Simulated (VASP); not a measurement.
Output of a VASP run:

**OSZICAR**
```
       N       E                     dE             d eps       ncg     rms          rms(c)
DAV:   1     0.181755166870E+03    0.18176E+03   -0.11110E+04   816   0.151E+03
DAV:   2     0.470632578158E+01   -0.17705E+03   -0.17322E+03   898   0.358E+02
DAV:   3    -0.131472775573E+02   -0.17854E+02   -0.17506E+02  1051   0.114E+02
DAV:   4    -0.136585683699E+02   -0.51129E+00   -0.51057E+00  1073   0.206E+01
DAV:   5    -0.136729133457E+02   -0.14345E-01   -0.14344E-01  1234   0.316E+00    0.792E+00
DAV:   6    -0.131903832235E+02    0.48253E+00   -0.12771E+00  1222   0.122E+01    0.584E+00
DAV:   7    -0.131725587216E+02    0.17825E-01   -0.25781E-01  1026   0.339E+00    0.205E+00
DAV:   8    -0.131728984576E+02   -0.33974E-03   -0.23218E-02  1077   0.153E+00    0.605E-01
DAV:   9    -0.131733962718E+02   -0.49781E-03   -0.24866E-03  1036   0.405E-01    0.138E-01
DAV:  10    -0.131734050845E+02   -0.88127E-05   -0.30842E-04  1171   0.134E-01    0.714E-02
DAV:  11    -0.131734667592E+02   -0.61675E-04   -0.94069E-05   933   0.633E-02    0.282E-02
DAV:  12    -0.131734654501E+02    0.13091E-05   -0.37529E-06  1024   0.148E-02    0.169E-02
DAV:  13    -0.131734675633E+02   -0.21132E-05   -0.45694E-06   908   0.162E-02    0.603E-03
DAV:  14    -0.131734675325E+02    0.30774E-07   -0.13832E-07   542   0.277E-03
   1 F= -.13173468E+02 E0= -.13173468E+02  d E =-.406826E-18
```

File OUTCAR:
```
------------------------ aborting loop because EDIFF is reached ----------------------------------------
  FORCE on cell =-STRESS in cart. coord.  units (eV):
  Direction    XX          YY          ZZ          XY          YZ          ZX
  --------------------------------------------------------------------------------------
  Total       -0.5857306     -0.5857308     -0.6246591      0.0000000      0.0000000      0.0000000
  in kB      -12.9909103    -12.9909137    -13.8543048      0.0000000      0.0000000      0.0000000
  external PRESSURE =     -13.2787096 kB  Pullay stress =       0.0000000 kB
  volume of cell :       72.24
      direct lattice vectors                 reciprocal lattice vectors
     1.861500000 -3.224213000  0.000000000     0.268600591 -0.155076603  0.000000000
     1.861500000  3.224213000  0.000000000     0.268600591  0.155076603  0.000000000
     0.000000000  0.000000000  6.018000000     0.000000000  0.000000000  0.166168162
  FREE ENERGIE OF THE ION-ELECTRON SYSTEM (eV)
  ---------------------------------------------------
  free  energy   TOTEN  =       -13.1734675325 eV

  energy  without entropy=      -13.1734675325  energy(sigma->0) =      -13.17346753
```
(Selected blocks of OUTCAR.)

**POSCAR**
```
SnS2
1
    1.8615000000    -3.2242130000     0.0000000000
    1.8615000000     3.2242130000     0.0000000000
    0.0000000000     0.0000000000     6.0180000000
Sn S
1 2
Direct
  0.0000000000   0.0000000000   0.0000000000
  0.3333330000   0.6666670000   0.2500000000
  0.6666670000   0.3333330000   0.7500000000
```

Task: Write an INCAR and KPOINTS that could have produced this output.

Result: One answer among several that fit: the input of the run itself, PBE GGA, plane waves, VASP's PBE PAW potentials (set 64).

**KPOINTS**
```
Automatic mesh
0
Gamma
6 6 4
0 0 0
```

### INCAR
```
ALGO = Normal
EDIFF = 1E-6
ENCUT = 400
GGA = PE
ISIF = 2
ISMEAR = 0
LASPH = T
LCHARG = F
LMAXMIX = 4
LREAL = F
LWAVE = F
NELM = 100
PREC = Accurate
SIGMA = 0.05
SYSTEM = SnS2
```

POTCAR, in this order: Sn_d S (PBE.64 set). Program: vasp_std.

The compound is SnS2 in the 1T layered structure. The cell was not relaxed at this level.
